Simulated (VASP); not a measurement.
Level of theory: AM05 GGA, VASP's PBE PAW potentials (set 64) (plane waves; VASP).

VASP ran on this input.

**POSCAR**
```
C
1
    1.2300000000    -2.1304220000     0.0000000000
    1.2300000000     2.1304220000     0.0000000000
    0.0000000000     0.0000000000     6.7100000000
C
4
Direct
  0.0000000000   0.0000000000   0.2500000000
  0.0000000000   0.0000000000   0.7500000000
  0.3333330000   0.6666670000   0.2500000000
  0.6666670000   0.3333330000   0.7500000000
```

### KPOINTS
```
K-points
0
gamma
13 13 4
0 0 0
```

### INCAR
```
LREAL=.FALSE.   ! projection in real space or not
ALGO=Normal
GGA=AM   ! AM05
ISMEAR=1
LWAVE=.FALSE.
NELM=100
ISIF=2   ! forces and stress, cell fixed
SYSTEM=C
LASPH=.TRUE.   ! aspherical one-centre terms
ENCUT=520
PREC=Accurate
SIGMA=0.1
LCHARG=.FALSE.
EDIFF=1E-6   ! SCF stop (eV)
```

POTCAR, in this order: C (PBE.64 set). Program: vasp_std.

Output of the run:

OUTCAR:
```
 ion  position               nearest neighbor table
   1  0.000  0.000  0.250-   3 1.42   3 1.42   3 1.42
   2  0.000  0.000  0.750-   4 1.42   4 1.42   4 1.42
   3  0.333  0.667  0.250-   1 1.42   1 1.42   1 1.42
   4  0.667  0.333  0.750-   2 1.42   2 1.42   2 1.42
  LATTYP: Found a hexagonal cell.
 ALAT       =     2.4599995728
 C/A-ratio  =     2.7276427501
 Subroutine PRICEL returns:
 Original cell was already a primitive cell.
 Subroutine GETGRP returns: Found 24 space group operations
The static configuration has the point symmetry D_3d.
 The point group associated with its full space group is D_6h.
The dynamic configuration has the point symmetry D_3d.
 Subroutine INISYM returns: Found 24 space group operations
 Subroutine IBZKPT returns following result:
 Found     63 irreducible k-points:

 Following reciprocal coordinates:
            Coordinates               Weight
  0.000000  0.000000  0.000000      1.000000
  0.076923 -0.000000  0.000000      6.000000
  0.153846 -0.000000  0.000000      6.000000
  0.230769 -0.000000  0.000000      6.000000
  0.307692 -0.000000  0.000000      6.000000
  0.384615 -0.000000  0.000000      6.000000
  0.461538 -0.000000  0.000000      6.000000
  0.076923  0.076923  0.000000      6.000000
  0.153846  0.076923  0.000000     12.000000
  0.230769  0.076923  0.000000     12.000000
  0.307692  0.076923  0.000000     12.000000
  0.384615  0.076923  0.000000     12.000000
  0.461538  0.076923  0.000000      6.000000
  0.153846  0.153846  0.000000      6.000000
  0.230769  0.153846  0.000000     12.000000
  0.307692  0.153846  0.000000     12.000000
  0.384615  0.153846  0.000000     12.000000
  0.230769  0.230769  0.000000      6.000000
  0.307692  0.230769  0.000000     12.000000
  0.384615  0.230769  0.000000      6.000000
...
```

OSZICAR:
```
       N       E                     dE             d eps       ncg     rms          rms(c)
DAV:   1     0.453185028474E+02    0.45319E+02   -0.83119E+03  1536   0.123E+03
DAV:   2    -0.366676911133E+02   -0.81986E+02   -0.75258E+02  2052   0.230E+02
DAV:   3    -0.402410400454E+02   -0.35733E+01   -0.35478E+01  1960   0.483E+01
DAV:   4    -0.402856648577E+02   -0.44625E-01   -0.44592E-01  1920   0.624E+00
DAV:   5    -0.402865864482E+02   -0.92159E-03   -0.92110E-03  1912   0.858E-01    0.919E+00
DAV:   6    -0.385200009366E+02    0.17666E+01   -0.16911E+00  1736   0.910E+00    0.539E+00
DAV:   7    -0.379540822717E+02    0.56592E+00   -0.18915E+00  1776   0.975E+00    0.132E+00
DAV:   8    -0.379603156905E+02   -0.62334E-02   -0.62433E-02  1736   0.173E+00    0.944E-02
DAV:   9    -0.379603435757E+02   -0.27885E-04   -0.10808E-03  1924   0.281E-01    0.602E-02
DAV:  10    -0.379605974466E+02   -0.25387E-03   -0.31086E-04  1804   0.151E-01    0.316E-02
DAV:  11    -0.379605998170E+02   -0.23704E-05   -0.57678E-06  1904   0.209E-02    0.281E-03
DAV:  12    -0.379606011091E+02   -0.12921E-05   -0.16227E-06  1776   0.109E-02    0.123E-03
DAV:  13    -0.379606011857E+02   -0.76581E-07   -0.86351E-08  1256   0.254E-03
   1 F= -.37960601E+02 E0= -.37960634E+02  d E =0.977952E-04
```

**OUTCAR**
```
------------------------ aborting loop because EDIFF is reached ----------------------------------------
  FORCE on cell =-STRESS in cart. coord.  units (eV):
  Direction    XX          YY          ZZ          XY          YZ          ZX
  --------------------------------------------------------------------------------------
  Total        0.0287940      0.0287940      0.6139052      0.0000000     -0.0000000      0.0000000
  in kB        1.3118675      1.3118669     27.9697532      0.0000000     -0.0000000      0.0000000
  external PRESSURE =      10.1978292 kB  Pullay stress =       0.0000000 kB
  volume of cell :       35.17
      direct lattice vectors                 reciprocal lattice vectors
     1.230000000 -2.130422000  0.000000000     0.406504065 -0.234695286  0.000000000
     1.230000000  2.130422000  0.000000000     0.406504065  0.234695286  0.000000000
     0.000000000  0.000000000  6.710000000     0.000000000  0.000000000  0.149031297
 POSITION                                       TOTAL-FORCE (eV/Angst)
 -----------------------------------------------------------------------------------
      0.00000      0.00000      1.67750        -0.000000     -0.000000     -0.000000
      0.00000      0.00000      5.03250        -0.000000      0.000000      0.000000
      1.23000      0.71014      1.67750        -0.000000     -0.000000      0.000000
      1.23000     -0.71014      5.03250         0.000000      0.000000      0.000000
 -----------------------------------------------------------------------------------
    total drift:                               -0.000000     -0.000000      0.000000
  FREE ENERGIE OF THE ION-ELECTRON SYSTEM (eV)
  ---------------------------------------------------
  free  energy   TOTEN  =       -37.9606011857 eV

  energy  without entropy=      -37.9606989809  energy(sigma->0) =      -37.96063378
```
(Selected blocks of OUTCAR.)

File OUTCAR:
```
 val. band max:        4.3449720611   @ k =   0.3077   0.3077   0.0000

 cond. band min:       5.1539343384   @ k =   0.3077   0.3077   0.0000


 Fermi energy:         4.4218548657

 k-point     1 :       0.0000    0.0000    0.0000
  band No.  band energies     occupation
      1     -14.9416      2.00000
      2     -14.6369      2.00000
      3      -3.8989      2.00000
      4      -1.9298      2.00000
      5       1.7292      2.00000
      6       1.7292      2.00000
      7       1.7476      2.00000
      8       1.7476      2.00000
      9       8.9381      0.00000
     10      13.0133      0.00000
     11      13.0142      0.00000
     12      13.0651      0.00000

 k-point     2 :       0.0769   -0.0000    0.0000
  band No.  band energies     occupation
      1     -14.7999      2.00000
      2     -14.4979      2.00000
      3      -3.7263      2.00000
      4      -1.7682      2.00000
      5       1.1620      2.00000
      6       1.1939      2.00000
      7       1.4272      2.00000
      8       1.4545      2.00000
      9       9.1083      0.00000
     10      13.0636      0.00000
     11      13.1443      0.00000
     12      13.6240      0.00000

 k-point     3 :       0.1538   -0.0000    0.0000
  band No.  band energies     occupation
      1     -14.3761      2.00000
      2     -14.0819      2.00000
      3      -3.2116      2.00000
      4      -1.2881      2.00000
      5      -0.2935      2.00000
      6      -0.2339      2.00000
      7       0.7044      2.00000
      8       0.7434      2.00000
      9       9.6208      0.00000
     10      13.0158      0.00000
     11      13.1838      0.00000
     12      14.2331      0.00000

 k-point     4 :       0.2308   -0.0000    0.0000
  band No.  band energies     occupation
      1     -13.6744      2.00000
      2     -13.3931      2.00000
      3      -2.3655      2.00000
      4      -2.2065      2.00000
      5      -2.1146      2.00000
      6      -0.5063      2.00000
...
```

The compound is C in the graphite structure. The cell was not relaxed at this level. The gap between the printed band edges comes from the mesh: 13 × 13 points miss K (1/3, 1/3), near which graphite's valence and conduction bands meet. Graphite is a semimetal. The run is one of a series of settings (GGA = AM against the base run), some of them coarse on purpose.
